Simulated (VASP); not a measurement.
# A VASP study of SrTiO3 (Tausonite) (PBEsol): structure first, properties next, part 4 of 10

Aim: relax SrTiO3 (Tausonite) with PBEsol, compute its properties on that cell and hold them against experiment. Left out of this account: 1 further run (relaxation: it shows nothing beyond the runs told). The start is a cell from a database of measured crystal structures.

VASP 6.6.1, plane waves and PAW; the level of theory is named at each step.

So far, gap on the k-mesh (eV): step 2 (full relaxation (PBEsol)) 1.81; step 5 (density of states (PBEsol)) 1.85.

## 6. Zone-centre phonons (PBEsol) (continued)

Level of this step: PBEsol; plane waves and PAW (Sr_sv, Ti_sv, O) (VASP).

From OUTCAR (step 6):

```text
   k-points           NKPTS =     56   k-points in BZ     NKDIM =     56   number of bands    NBANDS=     26

   NELECT =      40.0000    total number of electrons

  Total       -0.0027948     -0.0027948     -0.0027948     -0.0000000      0.0000000     -0.0000000
  in kB       -0.0757230     -0.0757230     -0.0757230     -0.0000000      0.0000000     -0.0000000
  external PRESSURE =      -0.0757230 kB  Pullay stress =       0.0000000 kB

 MACROSCOPIC STATIC DIELECTRIC TENSOR (including local field effects in DFT)
 ------------------------------------------------------
           6.351968     0.000000     0.000000
          -0.000000     6.351968    -0.000000
          -0.000000    -0.000000     6.351968
 ------------------------------------------------------

 PIEZOELECTRIC TENSOR (including local field effects)  for field in x, y, z        (C/m^2)
          XX          YY          ZZ          XY          YZ          ZX
  --------------------------------------------------------------------------------
  x     0.00000     0.00000     0.00000     0.00000     0.00000     0.00000
  y     0.00000     0.00000     0.00000     0.00000     0.00000     0.00000
  z     0.00000     0.00000     0.00000     0.00000     0.00000     0.00000

 BORN EFFECTIVE CHARGES (including local field effects) (in |e|, cummulative output)
 ---------------------------------------------------------------------------------
 ion    1
    1     2.55417     0.00000     0.00000
    2    -0.00000     2.55417    -0.00000
    3     0.00000     0.00000     2.55417
 ion    2
    1     7.34723     0.00000     0.00000
    2    -0.00000     7.34723     0.00000
    3     0.00000     0.00000     7.34723
 ion    3
    1    -5.82088    -0.00000     0.00000
    2    -0.00000    -2.04026    -0.00000
    3     0.00000    -0.00000    -2.04026
 ion    4
    1    -2.04026     0.00000     0.00000
    2    -0.00000    -5.82088     0.00000
    3    -0.00000    -0.00000    -2.04026
 ion    5
    1    -2.04026    -0.00000    -0.00000
    2    -0.00000    -2.04026     0.00000
    3    -0.00000    -0.00000    -5.82088

 Eigenvectors and eigenvalues of the dynamical matrix
 ----------------------------------------------------

   1 f  =   15.987750 THz   100.453999 2PiTHz  533.293952 cm-1    66.119993 meV
             X         Y         Z           dx          dy          dz
      1.947969  1.947969  1.947969     0.000000    0.000000   -0.032460
      0.000000  0.000000  0.000000    -0.000000   -0.000000    0.005295
      1.947969  0.000000  0.000000    -0.000000    0.000000   -0.384153
      0.000000  1.947969  0.000000     0.000000   -0.000000   -0.384153
      0.000000  0.000000  1.947969     0.000000    0.000000    0.838910

   2 f  =   15.987750 THz   100.453999 2PiTHz  533.293952 cm-1    66.119993 meV
             X         Y         Z           dx          dy          dz
      1.947969  1.947969  1.947969    -0.000334   -0.032459    0.000000
      0.000000  0.000000  0.000000     0.000054    0.005295   -0.000000
      1.947969  0.000000  0.000000     0.008619   -0.384133    0.000000
      0.000000  1.947969  0.000000    -0.003947    0.838866    0.000000
      0.000000  0.000000  1.947969    -0.003947   -0.384133    0.000000

   3 f  =   15.987750 THz   100.453999 2PiTHz  533.293952 cm-1    66.119993 meV
             X         Y         Z           dx          dy          dz
      1.947969  1.947969  1.947969     0.032459   -0.000334   -0.000000
      0.000000  0.000000  0.000000    -0.005295    0.000054    0.000000
      1.947969  0.000000  0.000000    -0.838866   -0.003947   -0.000000
      0.000000  1.947969  0.000000     0.384133    0.008619    0.000000
      0.000000  0.000000  1.947969     0.384133   -0.003947    0.000000

   4 f  =    6.816507 THz    42.829380 2PiTHz  227.374215 cm-1    28.190797 meV
             X         Y         Z           dx          dy          dz
      1.947969  1.947969  1.947969    -0.000000    0.000000   -0.000000
      0.000000  0.000000  0.000000    -0.000000   -0.000000   -0.000000
[...]
1.947969  0.000000  0.000000    -0.021328   -0.110688    0.000363
      0.000000  1.947969  0.000000    -0.032716   -0.072159    0.000363
      0.000000  0.000000  1.947969    -0.032716   -0.110688    0.000237

  10 f/i=    0.025770 THz     0.161915 2PiTHz    0.859581 cm-1     0.106574 meV
             X         Y         Z           dx          dy          dz
      1.947969  1.947969  1.947969     0.239694    0.638939   -0.075879
      0.000000  0.000000  0.000000     0.178553    0.475958   -0.056524
      1.947969  0.000000  0.000000     0.103708    0.278138   -0.033031
      0.000000  1.947969  0.000000     0.104342    0.276448   -0.033031
      0.000000  0.000000  1.947969     0.104342    0.278138   -0.032830

  11 f/i=    0.025770 THz     0.161915 2PiTHz    0.859581 cm-1     0.106574 meV
             X         Y         Z           dx          dy          dz
      1.947969  1.947969  1.947969     0.028689    0.070280    0.682416
      0.000000  0.000000  0.000000     0.021371    0.052353    0.508345
      1.947969  0.000000  0.000000     0.012413    0.030594    0.297064
      0.000000  1.947969  0.000000     0.012488    0.030408    0.297064
      0.000000  0.000000  1.947969     0.012488    0.030594    0.295259

  12 f/i=    0.025770 THz     0.161915 2PiTHz    0.859581 cm-1     0.106574 meV
             X         Y         Z           dx          dy          dz
      1.947969  1.947969  1.947969     0.642789   -0.241395   -0.002162
      0.000000  0.000000  0.000000     0.478826   -0.179820   -0.001611
      1.947969  0.000000  0.000000     0.278114   -0.105082   -0.000941
      0.000000  1.947969  0.000000     0.279814   -0.104444   -0.000941
      0.000000  0.000000  1.947969     0.279814   -0.105082   -0.000936

  13 f/i=    1.770935 THz    11.127116 2PiTHz   59.072050 cm-1     7.323997 meV
             X         Y         Z           dx          dy          dz
      1.947969  1.947969  1.947969    -0.110143   -0.257473    0.022179
      0.000000  0.000000  0.000000    -0.183586   -0.429154    0.036968
      1.947969  0.000000  0.000000     0.176354    0.458053   -0.039457
      0.000000  1.947969  0.000000     0.195948    0.412249   -0.039457
      0.000000  0.000000  1.947969     0.195948    0.458053   -0.035511

  14 f/i=    1.770935 THz    11.127116 2PiTHz   59.072050 cm-1     7.323997 meV
             X         Y         Z           dx          dy          dz
      1.947969  1.947969  1.947969    -0.231131    0.087362   -0.133649
      0.000000  0.000000  0.000000    -0.385247    0.145614   -0.222766
      1.947969  0.000000  0.000000     0.370072   -0.155419    0.237767
      0.000000  1.947969  0.000000     0.411189   -0.139878    0.237767
      0.000000  0.000000  1.947969     0.411189   -0.155419    0.213991

  15 f/i=    1.770935 THz    11.127116 2PiTHz   59.072050 cm-1     7.323997 meV
             X         Y         Z           dx          dy          dz
      1.947969  1.947969  1.947969     0.115597   -0.070650   -0.246093
      0.000000  0.000000  0.000000     0.192677   -0.117758   -0.410186
      1.947969  0.000000  0.000000    -0.185087    0.125688    0.437807
      0.000000  1.947969  0.000000    -0.205651    0.113119    0.437807
      0.000000  0.000000  1.947969    -0.205651    0.125688    0.394028

 MACROSCOPIC STATIC DIELECTRIC TENSOR IONIC CONTRIBUTION
 ------------------------------------------------------
           5.097337    -0.000000    -0.000000
          -0.000000     5.097337    -0.000000
          -0.000000    -0.000000     5.097337
 ------------------------------------------------------

 ELASTIC MODULI CONTR FROM IONIC RELAXATION (kBar)
 Direction    XX          YY          ZZ          XY          YZ          ZX
 --------------------------------------------------------------------------------
 XX           0.0000      0.0000      0.0000      0.0000      0.0000      0.0000
 YY           0.0000      0.0000      0.0000      0.0000      0.0000      0.0000
 ZZ           0.0000      0.0000      0.0000      0.0000      0.0000      0.0000
 XY           0.0000      0.0000      0.0000      0.0000      0.0000      0.0000
 YZ           0.0000      0.0000      0.0000      0.0000      0.0000      0.0000
 ZX           0.0000      0.0000      0.0000      0.0000      0.0000      0.0000
 --------------------------------------------------------------------------------

 PIEZOELECTRIC TENSOR IONIC CONTR  for field in x, y, z        (C/m^2)
          XX          YY          ZZ          XY          YZ          ZX
  --------------------------------------------------------------------------------
  x     0.00000     0.00000     0.00000     0.00000     0.00000     0.00000
  y     0.00000     0.00000     0.00000     0.00000     0.00000     0.00000
  z     0.00000     0.00000     0.00000     0.00000     0.00000     0.00000

[... 7 parts as in an earlier step ...]

[... 4 further parts left out ...]
```

Energies printed during the response cycles are not total energies of the cell. With imaginary modes the cell is no minimum, so the ionic parts of its dielectric, piezoelectric and elastic tensors have no meaning.

Numbers from this step:

```
bands                     : 26
irreducible k-points      : 56
pressure of the cell      : -0.007572 GPa
largest force of the cell : 0 eV/Å
Fermi energy              : 4.397 eV
valence top at k          : 0.4545, 0.4545, 0.4545
gap on the k-mesh         : 1.841 eV
```

Electronic dielectric tensor with local fields:

```
6.35 0.00 0.00
0.00 6.35 0.00
0.00 0.00 6.35
```

Ionic part of the static dielectric tensor:

```
5.10 0.00 0.00
0.00 5.10 0.00
0.00 0.00 5.10
```

Born effective charge (e), principal values of the symmetric part by kind of site:

```tsv
atom	atoms with these values	low	middle	high	mean
Sr1	1	2.55	2.55	2.55	2.55
Ti2	1	7.35	7.35	7.35	7.35
O3	3	-5.82	-2.04	-2.04	-3.30
```

In full for Ti2:

```
7.35 0.00 0.00
0.00 7.35 0.00
0.00 0.00 7.35
```

Lines of the infrared spectrum (strongest = 100):

```tsv
position (cm⁻¹)	lines merged	squared mode dipole, relative
158	3	18
227	3	0.0
533	3	100
```

Transverse limit, no LO-TO splitting. Modes at Γ, with each element's share of the kinetic energy (negative means imaginary):

```tsv
mode	frequency (cm⁻¹)	symmetry	IR	Sr %	Ti %	O %
1	-59.1	T1u	3.0	8	22	70
2	-59.1	T1u	3.0	8	22	70
3	-59.1	T1u	3.0	8	22	70
4	-0.9	acoustic	4.5e-5	47	26	27
5	-0.9	acoustic	4.5e-5	47	26	27
6	-0.9	acoustic	4.5e-5	47	26	27
7	157.9	T1u	0.13	45	52	3
8	157.9	T1u	0.13	45	52	3
9	157.9	T1u	0.13	45	52	3
10	227.4	T2u	0	0	0	100
11	227.4	T2u	0	0	0	100
12	227.4	T2u	0	0	0	100
13	533.3	T1u	0.69	0	0	100
14	533.3	T1u	0.69	0	0	100
15	533.3	T1u	0.69	0	0	100
```

Displacements in mode 3 (-59.1 cm⁻¹), the largest set to 1:
```
Sr1 -0.10 -0.24  0.02
Ti2 -0.23 -0.54  0.05
O3   0.39  1.00 -0.09
O4   0.43  0.90 -0.09
O5   0.43  1.00 -0.08
```

Displacements in mode 15 (533.3 cm⁻¹), the largest set to 1:
```
Sr1  0.00  0.00 -0.02
Ti2  0.00  0.00  0.00
O3   0.00  0.00 -0.46
O4   0.00  0.00 -0.46
O5   0.00  0.00  1.00
```

The Born charges sum to zero; the printed set may have that rule imposed, so this is no test. By the characters of their eigenvectors the optical modes sort into (cm⁻¹) infrared active: T1u 59i, T1u 158, T1u 533; silent: T2u 227.

## 7. Volume scan with PBEsol, volume scale 0.94

An equation of state needs energies on both sides of the minimum, all on one mesh and cutoff.

Input file INCAR:

```
SYSTEM = SrTiO3
PREC = Accurate
ENCUT = 520
EDIFF = 1E-06
NELM = 100
ISMEAR = 0
SIGMA = 0.05
LREAL = .FALSE.
ALGO = Normal
GGA = PS
NBANDS = 26
LASPH = .TRUE.
LORBIT = 11
LWAVE = .FALSE.
LCHARG = .FALSE.
KPAR = 4
ISIF = 2
```

Input file POSCAR:

```
SrTiO3
1.0
    3.8164077082      0.0000000000      0.0000000000
    0.0000000000      3.8164077082      0.0000000000
    0.0000000000      0.0000000000      3.8164077082
Sr Ti O
1 1 3
Direct
    0.5000000000      0.5000000000      0.5000000000
    0.0000000000      0.0000000000      0.0000000000
    0.5000000000      0.0000000000      0.0000000000
    0.0000000000      0.5000000000      0.0000000000
    0.0000000000      0.0000000000      0.5000000000
```

Input file KPOINTS:

```
Automatic mesh
0
Gamma
6 6 6
0 0 0
```

Potentials, in the order of the species: Sr_sv, Ti_sv and O (PBE family, release 64).

On the command line:

```sh
$ mpirun -np 4 vasp_std
```

Log:

```text
[... set-up lines as in an earlier step ...]
 entering main loop
       N       E                     dE             d eps       ncg     rms          rms(c)
DAV:   1     0.442424217041E+03    0.44242E+03   -0.21247E+04  1040   0.170E+03
DAV:   2    -0.809549578592E+01   -0.45052E+03   -0.43340E+03  1202   0.465E+02
DAV:   3    -0.489876525386E+02   -0.40892E+02   -0.40678E+02  1232   0.143E+02
DAV:   4    -0.512007015472E+02   -0.22130E+01   -0.22107E+01  1726   0.277E+01
DAV:   5    -0.512332289601E+02   -0.32527E-01   -0.32508E-01  1414   0.302E+00    0.299E+01
DAV:   6    -0.418141570177E+02    0.94191E+01   -0.52424E+01  1494   0.706E+01    0.178E+01
DAV:   7    -0.419155924397E+02   -0.10144E+00   -0.66957E+00  1272   0.194E+01    0.124E+01
DAV:   8    -0.419642032339E+02   -0.48611E-01   -0.16350E+00  1288   0.138E+01    0.353E+00
DAV:   9    -0.418776129357E+02    0.86590E-01   -0.38910E-01  1224   0.682E+00    0.940E-01
DAV:  10    -0.418821953390E+02   -0.45824E-02   -0.13821E-01  1316   0.258E+00    0.801E-01
DAV:  11    -0.418738361598E+02    0.83592E-02   -0.43058E-02  1464   0.163E+00    0.152E-01
DAV:  12    -0.418737164551E+02    0.11970E-03   -0.19956E-03  1312   0.500E-01    0.809E-02
DAV:  13    -0.418737322721E+02   -0.15817E-04   -0.50652E-04  1618   0.217E-01    0.425E-02
DAV:  14    -0.418737272185E+02    0.50535E-05   -0.97812E-05  1294   0.134E-01    0.192E-02
DAV:  15    -0.418737247737E+02    0.24448E-05   -0.52617E-05  1420   0.595E-02    0.153E-02
DAV:  16    -0.418737243458E+02    0.42788E-06   -0.59313E-06  1194   0.282E-02
   1 F= -.41873724E+02 E0= -.41873724E+02  d E =-.193815E-13
```

It took 30 s on 4 MPI ranks of AMD EPYC 7R43, shared host; peak memory 0.56 GiB.

From OUTCAR (step 7):

```text
   ENCUT  =  520.0 eV  38.22 Ry    6.18 a.u.   7.10  7.10  7.10*2*pi/ulx,y,z

   NELECT =      40.0000    total number of electrons

 E-fermi :   4.8528

 k-point     1 :       0.0000    0.0000    0.0000
  band No.  band energies     occupation
    ...
     16       3.3003      2.00000
     17       3.3003      2.00000
     18       4.2997      2.00000
     19       4.2997      2.00000
     20       4.2997      2.00000
     21       6.5230      0.00000
     22       6.5230      0.00000
     23       6.5230      0.00000
     24       9.4154      0.00000
     25       9.4154      0.00000
    ...

  Total        4.5468105      4.5468105      4.5468105      0.0000000      0.0000000      0.0000000
  in kB      131.0548651    131.0548651    131.0548651      0.0000000      0.0000000      0.0000000
  external PRESSURE =     131.0548651 kB  Pullay stress =       0.0000000 kB

 POSITION                                       TOTAL-FORCE (eV/Angst)
 -----------------------------------------------------------------------------------
      1.90820      1.90820      1.90820         0.000000      0.000000      0.000000
      0.00000      0.00000      0.00000         0.000000      0.000000      0.000000
      1.90820      0.00000      0.00000         0.000000      0.000000      0.000000
      0.00000      1.90820      0.00000         0.000000      0.000000      0.000000
      0.00000      0.00000      1.90820         0.000000      0.000000      0.000000
 -----------------------------------------------------------------------------------
    total drift:                                0.000000      0.000000     -0.000000

  FREE ENERGIE OF THE ION-ELECTRON SYSTEM (eV)
  ---------------------------------------------------
  free  energy   TOTEN  =       -41.8737243458 eV

  energy  without entropy=      -41.8737243458  energy(sigma->0) =      -41.87372435

[... 3 parts as in an earlier step ...]

[... 13 further parts left out ...]
```

The scan keeps the cell's shape and the fractional positions fixed.

This step gave:

| Property | Result |
| --- | --- |
| SCF cycles | 16 |
| irreducible k-points | 20 |
| free energy (TOTEN) | -41.87 eV |
| Fermi energy | 4.853 eV |
| pressure | 13.11 GPa |
| valence top at k | 0.5, 0.5, 0.5 |
| gap on the k-mesh | 1.914 eV |
| least direct gap on the k-mesh | 2.223 eV |

The pressure here is 13.11 GPa.

## 8. Volume scan with PBEsol, volume scale 0.96

INCAR is that of step 7.

Edit POSCAR of step 7 so:

```diff
@@ -2,5 +2,5 @@
 1.0
-    3.8164077082      0.0000000000      0.0000000000
-    0.0000000000      3.8164077082      0.0000000000
-    0.0000000000      0.0000000000      3.8164077082
+    3.8432847043      0.0000000000      0.0000000000
+    0.0000000000      3.8432847043      0.0000000000
+    0.0000000000      0.0000000000      3.8432847043
 Sr Ti O
```

KPOINTS is that of step 7.

On the command line:

```sh
$ mpirun -np 4 vasp_std
```

Log:

```text
[... set-up lines as in an earlier step ...]
 entering main loop
       N       E                     dE             d eps       ncg     rms          rms(c)
DAV:   1     0.436756626414E+03    0.43676E+03   -0.21212E+04  1040   0.169E+03
DAV:   2    -0.956235728453E+01   -0.44632E+03   -0.43283E+03  1218   0.464E+02
DAV:   3    -0.492133979815E+02   -0.39651E+02   -0.39440E+02  1218   0.140E+02
DAV:   4    -0.513482093378E+02   -0.21348E+01   -0.21316E+01  1722   0.280E+01
DAV:   5    -0.513960132901E+02   -0.47804E-01   -0.47780E-01  1370   0.336E+00    0.289E+01
DAV:   6    -0.419358514687E+02    0.94602E+01   -0.53500E+01  1498   0.698E+01    0.170E+01
DAV:   7    -0.420096458080E+02   -0.73794E-01   -0.69226E+00  1316   0.198E+01    0.120E+01
DAV:   8    -0.420538108920E+02   -0.44165E-01   -0.17460E+00  1294   0.141E+01    0.347E+00
DAV:   9    -0.419595866725E+02    0.94224E-01   -0.42715E-01  1260   0.697E+00    0.101E+00
DAV:  10    -0.419639823228E+02   -0.43957E-02   -0.15211E-01  1372   0.257E+00    0.889E-01
DAV:  11    -0.419541482556E+02    0.98341E-02   -0.41888E-02  1520   0.175E+00    0.192E-01
DAV:  12    -0.419539547175E+02    0.19354E-03   -0.25980E-03  1280   0.484E-01    0.903E-02
DAV:  13    -0.419539612586E+02   -0.65411E-05   -0.64781E-04  1686   0.233E-01    0.466E-02
DAV:  14    -0.419539577481E+02    0.35105E-05   -0.10087E-04  1266   0.133E-01    0.237E-02
DAV:  15    -0.419539536327E+02    0.41154E-05   -0.51809E-05  1372   0.613E-02    0.176E-02
DAV:  16    -0.419539530871E+02    0.54562E-06   -0.69881E-06  1274   0.317E-02
   1 F= -.41953953E+02 E0= -.41953953E+02  d E =-.558023E-24
```

Run time: 35 s. Hardware: 4 MPI ranks; peak memory 0.61 GiB; 89 s of CPU time.

From OUTCAR (step 8):

```text
   ENCUT  =  520.0 eV  38.22 Ry    6.18 a.u.   7.15  7.15  7.15*2*pi/ulx,y,z

   NELECT =      40.0000    total number of electrons

 E-fermi :   4.7733

 k-point     1 :       0.0000    0.0000    0.0000
  band No.  band energies     occupation
    ...
     16       3.1564      2.00000
     17       3.1564      2.00000
     18       4.1003      2.00000
     19       4.1003      2.00000
     20       4.1003      2.00000
     21       6.3069      0.00000
     22       6.3069      0.00000
     23       6.3069      0.00000
     24       9.0931      0.00000
     25       9.0931      0.00000
    ...

  Total        2.9302128      2.9302128      2.9302128      0.0000000      0.0000000      0.0000000
  in kB       82.6993445     82.6993445     82.6993445      0.0000000      0.0000000      0.0000000
  external PRESSURE =      82.6993445 kB  Pullay stress =       0.0000000 kB

 POSITION                                       TOTAL-FORCE (eV/Angst)
 -----------------------------------------------------------------------------------
      1.92164      1.92164      1.92164         0.000000      0.000000      0.000000
      0.00000      0.00000      0.00000         0.000000      0.000000      0.000000
      1.92164      0.00000      0.00000         0.000000      0.000000      0.000000
      0.00000      1.92164      0.00000         0.000000      0.000000      0.000000
      0.00000      0.00000      1.92164         0.000000      0.000000      0.000000
 -----------------------------------------------------------------------------------
    total drift:                                0.000000     -0.000000      0.000000

  FREE ENERGIE OF THE ION-ELECTRON SYSTEM (eV)
  ---------------------------------------------------
  free  energy   TOTEN  =       -41.9539530871 eV

  energy  without entropy=      -41.9539530871  energy(sigma->0) =      -41.95395309

[... 4 parts as in an earlier step ...]

[... 12 further parts left out ...]
```

This step gave:

```
free energy (TOTEN)            : -41.95 eV
Fermi energy                   : 4.773 eV
pressure                       : 8.270 GPa
gap on the k-mesh              : 1.88 eV
least direct gap on the k-mesh : 2.207 eV
```

The pressure falls from 13.11 to 8.27 GPa.

The run ends at a pressure of 8.27 GPa.

(Continued in part 5 of 10.)

[Lines on the potential files, build, host, timing and source positions are cut from VASP's logs without a mark.]

[Logs are printed without paths, hosts, clocks, repeated set-up lines and the standing remarks that a program may print on its own settings, such as how far it seeks lower states.]

[Hosts, paths, dates, database ids (printed as entryN), source tags and the programs' standing remarks are cut or masked in the printed files.]

[A measured line is paired with the nearest computed mode of its activity, which favours agreement.]

[In band tables of VASP the shares of atoms and orbitals are scaled to a sum of 1 inside the atoms' spheres.]
